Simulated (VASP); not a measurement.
OSZICAR of a VASP run on NdSb (space group Fm-3m):

File OSZICAR:
```
       N       E                     dE             d eps       ncg     rms          rms(c)
DAV:   1     0.136647318078E+03    0.13665E+03   -0.51449E+03   487   0.124E+03
DAV:   2     0.316728888616E+01   -0.13348E+03   -0.12800E+03   636   0.261E+02
DAV:   3    -0.132732053768E+02   -0.16440E+02   -0.16124E+02   804   0.112E+02
DAV:   4    -0.139057242013E+02   -0.63252E+00   -0.62387E+00   779   0.198E+01
DAV:   5    -0.139688694996E+02   -0.63145E-01   -0.60761E-01   729   0.447E+00    0.315E+01
DAV:   6    -0.352823578670E+02   -0.21313E+02   -0.11592E+02   769   0.101E+02    0.649E+01
DAV:   7    -0.130030992242E+02    0.22279E+02   -0.11081E+02   814   0.799E+01    0.258E+01
DAV:   8    -0.133246156843E+02   -0.32152E+00   -0.34002E+00   747   0.969E+00    0.829E+00
DAV:   9    -0.134283808568E+02   -0.10377E+00   -0.84376E-01   844   0.673E+00    0.637E+00
DAV:  10    -0.134955168025E+02   -0.67136E-01   -0.15753E-01   815   0.191E+00    0.161E+00
DAV:  11    -0.135114200045E+02   -0.15903E-01   -0.12464E-02   827   0.113E+00    0.854E-01
DAV:  12    -0.135123429533E+02   -0.92295E-03   -0.58397E-03   845   0.131E+00    0.463E-01
DAV:  13    -0.135134183070E+02   -0.10754E-02   -0.15217E-03   890   0.450E-01    0.154E-01
DAV:  14    -0.135135910868E+02   -0.17278E-03   -0.11381E-04   822   0.108E-01    0.649E-02
DAV:  15    -0.135135979088E+02   -0.68219E-05   -0.86808E-05   921   0.936E-02    0.400E-02
DAV:  16    -0.135136008650E+02   -0.29562E-05   -0.39108E-06   628   0.213E-02    0.199E-02
DAV:  17    -0.135136038634E+02   -0.29984E-05   -0.63707E-06   646   0.275E-02    0.556E-03
DAV:  18    -0.135136038219E+02    0.41458E-07   -0.27431E-07   352   0.734E-03
   1 F= -.13513604E+02 E0= -.13501771E+02  d E =-.236647E-01  mag=     3.1138
```

Q: Which electronic solver shows in the log?

A: It is blocked Davidson (ALGO = Normal, or the opening steps of other solvers). The INCAR had ALGO = Normal.

Q: How was spin treated?

A: Collinear spin (ISPIN = 2): the summary line carries one mag value, 3.11 μB in the cell. With one Nd atom per cell, only ferromagnetic order could be run, while NdSb is antiferromagnetic at low temperature.

Q: Can the final energy be trusted as converged?

A: Self-consistency was reached. It stopped with EDIFF = 1E-6, NELM = 100 (PBEsol GGA, plane waves, VASP's PBE PAW potentials (set 64)).

The structure comes from a measured NdSb entry (Fm-3m) of the Crystallography Open Database, whose conditions weren't checked. The cell was not relaxed at this level. The k-mesh is coarse (spacing up to 0.43 per Å, 2π included), so the numbers may not be converged in it. The run is one of a series of settings (KPOINTS 4×4×4 Γ-centred mesh against the base run), some of them coarse on purpose.
